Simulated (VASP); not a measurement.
VASP input:

### INCAR
```
SYSTEM = CoSi2
PREC = Accurate
ENCUT = 400
EDIFF = 1E-6
NELM = 100
ALGO = Normal
LREAL = .FALSE.
LASPH = .TRUE.
ISMEAR = 1
SIGMA = 0.1
GGA = PE
LMAXMIX = 4
LWAVE = .FALSE.
LCHARG = .FALSE.
ISIF = 2
IBRION = 2
NSW = 2
EDIFFG = -0.01
```

### POSCAR
```
CoSi2
1
    0.0000000000     2.7336000000     2.7336000000
    2.7336000000     0.0000000000     2.7336000000
    2.7336000000     2.7336000000     0.0000000000
Co Si
1 2
Direct
 -0.0128036289   0.0128036289   0.0310945274
  0.2500000000   0.2500000000   0.2500000000
  0.7500000000   0.7500000000   0.7500000000
```

### KPOINTS
```
Automatic mesh
0
Gamma
7 7 7
0 0 0
```

POTCAR, in this order: Co Si (PBE.64 set). Program: vasp_std.

The run wrote:

File standard output:
```
 POSCAR found type information on POSCAR CoSi
 POSCAR found :  2 types and       3 ions
 Reading from existing POTCAR
 Reading from existing POTCAR
 LDA part: xc-table for (Slater+PW92), standard interpolation
 POSCAR, INCAR and KPOINTS ok, starting setup
 WAVECAR not read
 entering main loop
       N       E                     dE             d eps       ncg     rms          rms(c)
DAV:   1     0.605462693001E+02    0.60546E+02   -0.58821E+03  2400   0.109E+03
DAV:   2    -0.167939388789E+02   -0.77340E+02   -0.71862E+02  2464   0.232E+02
DAV:   3    -0.204825225234E+02   -0.36886E+01   -0.35581E+01  3060   0.581E+01
DAV:   4    -0.205708012871E+02   -0.88279E-01   -0.88010E-01  2888   0.875E+00
DAV:   5    -0.205736709005E+02   -0.28696E-02   -0.28687E-02  3212   0.161E+00    0.137E+01
DAV:   6    -0.248118314858E+02   -0.42382E+01   -0.43702E+01  3000   0.139E+02    0.195E+01
DAV:   7    -0.191435411650E+02    0.56683E+01   -0.18143E+01  3148   0.109E+02    0.322E+00
DAV:   8    -0.191864242922E+02   -0.42883E-01   -0.12597E+00  3060   0.970E+00    0.193E+00
DAV:   9    -0.191497775980E+02    0.36647E-01   -0.12143E-01  2956   0.723E+00    0.470E-01
DAV:  10    -0.191496690763E+02    0.10852E-03   -0.68737E-03  3188   0.109E+00    0.860E-02
DAV:  11    -0.191496042977E+02    0.64779E-04   -0.50611E-04  3596   0.416E-01    0.427E-02
DAV:  12    -0.191496385194E+02   -0.34222E-04   -0.63347E-05  2668   0.649E-02    0.243E-02
DAV:  13    -0.191496369294E+02    0.15899E-05   -0.72989E-06  3188   0.388E-02    0.575E-03
DAV:  14    -0.191496369864E+02   -0.56993E-07   -0.82122E-07  1892   0.117E-02
   1 F= -.19149637E+02 E0= -.19149832E+02  d E =-.191496E+02
 curvature:   0.00 expect dE= 0.000E+00 dE for cont linesearch  0.000E+00
 trial: gam= 0.00000 g(F)=  0.109E+00 g(S)=  0.000E+00 ort = 0.000E+00 (trialstep = 0.100E+01)
 search vector abs. value=  0.109E+00
 bond charge predicted
       N       E                     dE             d eps       ncg     rms          rms(c)
DAV:   1    -0.192086411229E+02   -0.59004E-01   -0.14792E+01  2400   0.305E+01    0.623E-01
DAV:   2    -0.192320827269E+02   -0.23442E-01   -0.29056E-01  3792   0.803E+00    0.891E-01
DAV:   3    -0.192230153877E+02    0.90673E-02   -0.32005E-02  3384   0.383E+00    0.349E-01
DAV:   4    -0.192207514099E+02    0.22640E-02   -0.32693E-03  3524   0.593E-01    0.155E-01
DAV:   5    -0.192203296659E+02    0.42174E-03   -0.11037E-03  3776   0.559E-01    0.308E-02
DAV:   6    -0.192203270962E+02    0.25696E-05   -0.95035E-05  3688   0.166E-01    0.136E-02
DAV:   7    -0.192203259093E+02    0.11869E-05   -0.57962E-06  2992   0.462E-02    0.324E-03
DAV:   8    -0.192203259329E+02   -0.23548E-07   -0.27856E-07  1640   0.476E-03
   2 F= -.19220326E+02 E0= -.19220256E+02  d E =-.706889E-01
 trial-energy change:   -0.070689  1 .order   -0.071241   -0.109248   -0.033233
 step:   1.4670(harm=  1.4372)  dis= 0.03975  next Energy=   -19.228030 (dE=-0.784E-01)
```

### OUTCAR
```
------------------------ aborting loop because EDIFF is reached ----------------------------------------
  FORCE on cell =-STRESS in cart. coord.  units (eV):
  Direction    XX          YY          ZZ          XY          YZ          ZX
  --------------------------------------------------------------------------------------
  Total       -2.4012693     -2.3903981     -2.3885853     -0.0388395      0.0000000      0.0000000
  in kB      -94.1708628    -93.7445286    -93.6734342     -1.5231721      0.0000000      0.0000000
  external PRESSURE =     -93.8629418 kB  Pullay stress =       0.0000000 kB
  volume of cell :       40.85
      direct lattice vectors                 reciprocal lattice vectors
     0.000000000  2.733600000  2.733600000    -0.182908984  0.182908984  0.182908984
     2.733600000  0.000000000  2.733600000     0.182908984 -0.182908984  0.182908984
     2.733600000  2.733600000  0.000000000     0.182908984  0.182908984 -0.182908984
 POSITION                                       TOTAL-FORCE (eV/Angst)
 -----------------------------------------------------------------------------------
      0.06580      2.76023      2.73360        -0.356393     -0.132977      0.000000
      1.39390      1.37848      1.37158         0.178197      0.066488     -0.041782
      4.12750      4.11208      4.09562         0.178197      0.066488      0.041782
 -----------------------------------------------------------------------------------
    total drift:                               -0.000203     -0.000073     -0.000002
  FREE ENERGIE OF THE ION-ELECTRON SYSTEM (eV)
  ---------------------------------------------------
  free  energy   TOTEN  =       -19.2203259329 eV

  energy  without entropy=      -19.2201149432  energy(sigma->0) =      -19.22025560
```
(Selected blocks of OUTCAR.)

Q: Read the log: what went wrong, and how is it fixed?

A: The cause: NSW is too small for the relaxation to finish. The run did not converge; its last values are not results. Against the sound run, the energy per atom (σ→0) rises by 0.003 eV/atom; the pressure goes up by 0.10 GPa; the largest force rises by 0.372 eV/Å. To mend it, set NSW = 40.

The mended run (PBE GGA, plane waves, VASP's PBE PAW potentials (set 64)) converges, and its OSZICAR ends with
```
   6 F= -.19228449E+02 E0= -.19228347E+02  d E =-.546258E-03
```

The compound is CoSi2 in the fluorite structure. In the starting cell atoms are displaced from their ideal sites. The run is not spin-polarised, so no magnetic state was tried. The electron count is odd and the run is not spin-polarised, which forces a metal.
